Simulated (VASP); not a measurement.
# LaP (Pm-3m) in VASP: relaxation of cell and atoms with r2SCAN

Aim: the relaxation of cell and atoms of LaP with r2SCAN.

Everything below comes from runs of VASP 6.6.1. Logs are shortened: lines on timing, memory, paths and dates and some standing lists are left out, and cuts for length are marked.

## Step 1: The structure

It takes space group Pm-3m (No. 221, cubic). Conventional cell: a = 3.435 Å, b = 3.435 Å, c = 3.435 Å, α = 90.00°, β = 90.00°, γ = 90.00°. La (site symmetry m-3m) has 8 P at 2.97 Å as nearest neighbours. P (site symmetry m-3m) has 8 La at 2.97 Å as nearest neighbours.

The cell was built by a generator and needn't be a form met in nature.

## Step 2: Relaxation of cell and atoms, r2SCAN, target pressure 20 GPa, at which the enthalpy is minimised

POSCAR

```
LaP
1.0
    3.4347979770      0.0000000000      0.0000000000
    0.0000000000      3.4347979770      0.0000000000
    0.0000000000      0.0000000000      3.4347979770
La P
1 1
Direct
    0.0000000000      0.0000000000      0.0000000000
    0.5000000000      0.5000000000      0.5000000000
```

INCAR.step1

```
SYSTEM = LaP
ALGO = Normal
EDIFF = 1E-4
ENCUT = 600
GGA = PE
ISMEAR = 0
LASPH = .TRUE.
LCHARG = .FALSE.
LREAL = .FALSE.
LWAVE = .TRUE.
NELM = 100
PREC = Accurate
SIGMA = 0.1
```

INCAR.step2

```
SYSTEM = LaP
ALGO = Normal
EDIFF = 1E-7
EDIFFG = -0.002
ENCUT = 600
IBRION = 2
ISIF = 3
ISMEAR = 0
ISTART = 1
LASPH = .TRUE.
LCHARG = .FALSE.
LMIXTAU = .TRUE.
LREAL = .FALSE.
LWAVE = .FALSE.
METAGGA = R2SCAN
NELM = 100
NSW = 100
PREC = Accurate
PSTRESS = 200.0
SIGMA = 0.1
```

KPOINTS

```
k-points
0
G
  12 12 12
  0 0 0
```

Potentials or basis: VASP PAW PBE potentials, release 64 (La, P).

The run is started by

```sh
cat potpaw_PBE.64/La/POTCAR potpaw_PBE.64/P/POTCAR > POTCAR
cp INCAR.step1 INCAR
mpirun -np 1 vasp_std > vasp.out
cp INCAR.step2 INCAR
mpirun -np 1 vasp_std > vasp.out
```

OUTCAR:

```text
SYSTEM = LaP
   EDIFF = 1E-7
   EDIFFG = -0.002
   ENCUT = 600
   IBRION = 2
   ISIF = 3
   ISMEAR = 0
   ISTART = 1
   LASPH = .TRUE.
   LREAL = .FALSE.
   METAGGA = R2SCAN
   NELM = 100
   NSW = 100
   PREC = Accurate
   PSTRESS = 200.0

 ion  position               nearest neighbor table
   1  0.000  0.000  0.000-   2 2.97   2 2.97   2 2.97   2 2.97   2 2.97   2 2.97   2 2.97   2 2.97

   2  0.500  0.500  0.500-   1 2.97   1 2.97   1 2.97   1 2.97   1 2.97   1 2.97   1 2.97   1 2.97

  LATTYP: Found a simple cubic cell.
 ALAT       =     3.4347979770

  Lattice vectors:

 A1 = (   3.4347979770,   0.0000000000,   0.0000000000)
 A2 = (   0.0000000000,   3.4347979770,   0.0000000000)
 A3 = (   0.0000000000,   0.0000000000,   3.4347979770)

Analysis of symmetry for initial positions (statically):
=====================================================================
 Subroutine PRICEL returns:
 Original cell was already a primitive cell.

 Routine SETGRP: Setting up the symmetry group for a
 simple cubic supercell.

 Subroutine GETGRP returns: Found 48 space group operations
 (whereof 48 operations were pure point group operations)
 out of a pool of 48 trial point group operations.

The static configuration has the point symmetry O_h .

Analysis of symmetry for dynamics (positions and initial velocities):
=====================================================================
 Subroutine PRICEL returns:
 Original cell was already a primitive cell.

 Routine SETGRP: Setting up the symmetry group for a
 simple cubic supercell.

 Subroutine GETGRP returns: Found 48 space group operations
 (whereof 48 operations were pure point group operations)
 out of a pool of 48 trial point group operations.

The dynamic configuration has the point symmetry O_h .

 Subroutine INISYM returns: Found 48 space group operations
 (whereof 48 operations are pure point group operations),
 and found     1 'primitive' translations

----------------------------------------------------------------------------------------

                                     Primitive cell

  volume of cell :      40.5232

  direct lattice vectors                    reciprocal lattice vectors
     3.434797977  0.000000000  0.000000000     0.291137938  0.000000000  0.000000000
     0.000000000  3.434797977  0.000000000     0.000000000  0.291137938  0.000000000
     0.000000000  0.000000000  3.434797977     0.000000000  0.000000000  0.291137938

  length of vectors
[... 104 lines left out ...]
  Fermi-wavevector in a.u.,A,eV,Ry     =   1.201011  2.269582 19.625414  1.442427
  Thomas-Fermi vector in A             =   2.336831
   LORBIT       =      0    0 simple, 1 ext, 2 COOP (PROOUT), +10 PAW based schemes
   METAGGA = R2SCAN    functional components
   LHFCALC =     F    Hartree Fock is set to
   AEXX    =    0.0000 exact exchange contribution
   IVDW    =     0    specifies the selected vdW correction
   LEPSILON=     F    determine dielectric tensor
   LRPA    =     F    only Hartree local field effects (RPA)
 conjugate gradient relaxation of ions
 non-spin polarized calculation
 Gauss-broadening in eV      SIGMA  =   0.10
  energy-cutoff  :      600.00
  volume of cell :       40.52
 maximum number of plane-waves:      1376
 NGX is ok and might be reduce to    28
   NGX = 13   NGY = 13   NGZ = 13

--------------------------------------- Ionic step        1  -------------------------------------------

 number of electron      16.0000002 magnetization

 Free energy of the ion-electron system (eV)
  ---------------------------------------------------
  ext. energy  EPLUGINS =         0.00000000
  ---------------------------------------------------
  free energy    TOTEN  =       -41.10998306 eV

  energy without entropy =      -41.10659797  energy(sigma->0) =      -41.10829051

------------------------ aborting loop because EDIFF is reached ----------------------------------------

  FORCE on cell =-STRESS in cart. coord.  units (eV):
  Direction    XX          YY          ZZ          XY          YZ          ZX
  --------------------------------------------------------------------------------------
  -------------------------------------------------------------------------------------
  Total        4.9483952      4.9483952      4.9483952     -0.0000000      0.0000000      0.0000000
  in kB      195.6461774    195.6461774    195.6461774     -0.0000000      0.0000000      0.0000000
  external PRESSURE =      -4.3538226 kB  Pullay stress =     200.0000000 kB
[... 101 lines left out ...]
--------------------------------------- Ionic step        4  -------------------------------------------

 number of electron      16.0000002 magnetization

 Free energy of the ion-electron system (eV)
  ---------------------------------------------------
  ext. energy  EPLUGINS =         0.00000000
  ---------------------------------------------------
  free energy    TOTEN  =       -41.10026978 eV

  energy without entropy =      -41.09686612  energy(sigma->0) =      -41.09856795

 E-fermi :  10.5761     XC(G=0): -11.8061

 val. band max:       10.5706542009   @ k =   0.0833   0.0833   0.0000
 cond. band min:      10.5808222227   @ k =   0.4167   0.4167   0.0000
 fundamental gap:      0.0101680218
 Fermi energy:        10.5761381094

 k-point     1 :       0.0000    0.0000    0.0000
  band No.  band energies     occupation
      1     -22.8118      2.00000
      2      -5.4817      2.00000
      3      -5.4817      2.00000
      4      -5.4817      2.00000
      5      -0.5371      2.00000
      6       9.5014      2.00000
      7       9.5014      2.00000
      8      10.9894      0.00000
      9      10.9894      0.00000
     10      10.9894      0.00000
     11      13.8452      0.00000
     12      13.8452      0.00000
[... 331 lines left out ...]
 k-point    24 :       0.4167    0.3333    0.0000
  band No.  band energies     occupation
      1     -22.4767      2.00000
      2      -6.9892      2.00000
      3      -6.5745      2.00000
      4      -5.1247      2.00000
      5       0.8559      2.00000
      6       7.7137      2.00000
      7       8.8038      2.00000
      8      10.2966      1.99992
      9      11.7847      0.00000
     10      13.3816      0.00000
     11      13.5015      0.00000
     12      13.6999      0.00000

 [... further k-points ...]

------------------------ aborting loop because EDIFF is reached ----------------------------------------

  FORCE on cell =-STRESS in cart. coord.  units (eV):
  Direction    XX          YY          ZZ          XY          YZ          ZX
  --------------------------------------------------------------------------------------
  -------------------------------------------------------------------------------------
  Total        5.0499110      5.0499110      5.0499110      0.0000000      0.0000000     -0.0000000
  in kB      200.0465327    200.0465327    200.0465327      0.0000000      0.0000000     -0.0000000
  external PRESSURE =       0.0465327 kB  Pullay stress =     200.0000000 kB
[... 21 lines left out ...]
  energy  without entropy=      -41.0968661210  energy(sigma->0) =      -41.09856795

  enthalpy is  TOTEN    =       -36.0515334672 eV   P V=        5.0487363106

 reached required accuracy - stopping structural energy minimisation
```

It took 7.2 min on 1 thread of Intel Xeon Platinum 8259CL at 2.50GHz (Skylake/Cascade Lake), shared host; peak memory 0.23 GiB.

What came out:

```
Free energy                                            : -41.1003 eV
Relaxed volume                                         : 20.22 Å³/atom
Relaxed cell                                           : a = 3.433 Å, b = 3.433 Å, c = 3.433 Å, α = 90.00°, β = 90.00°, γ = 90.00°
Space group after relaxing (to 0.05 Å)                 : Pm-3m (No. 221)
Energy change on relaxing (the enthalpy is what falls) : +4.9 meV/atom
Ionic steps                                            : 4
Pressure after relaxing                                : 20.0 GPa
Band gap on the k mesh                                 : none (metal or under the smearing width)
```

The path:
| step | energy change (eV) | largest force (eV/Å) | pressure (GPa) | volume (Å³) |
| --- | --- | --- | --- | --- |
| 1 | 0.0000 | 0.0000 | 19.56 | 40.52 |
| 2 | 0.0408 | 0.0000 | 20.91 | 40.20 |
| 3 | 0.0103 | 0.0000 | 20.03 | 40.44 |
| 4 | 0.0097 | 0.0000 | 20.00 | 40.44 |

Final structure:
```yaml
crystal:
  lattice:
    - [3.43258, 0.00000, 0.00000]
    - [0.00000, 3.43258, 0.00000]
    - [0.00000, 0.00000, 3.43258]
  atoms:
    - { symbol: La, position: [0.00000, 0.00000, 0.00000] }
    - { symbol: P, position: [0.50000, 0.50000, 0.50000] }
```

Caveat: the cell is relaxed towards a set pressure, so the enthalpy falls and the energy may rise; the PAW data sets were made with another functional, which shifts forces and pressure a little.
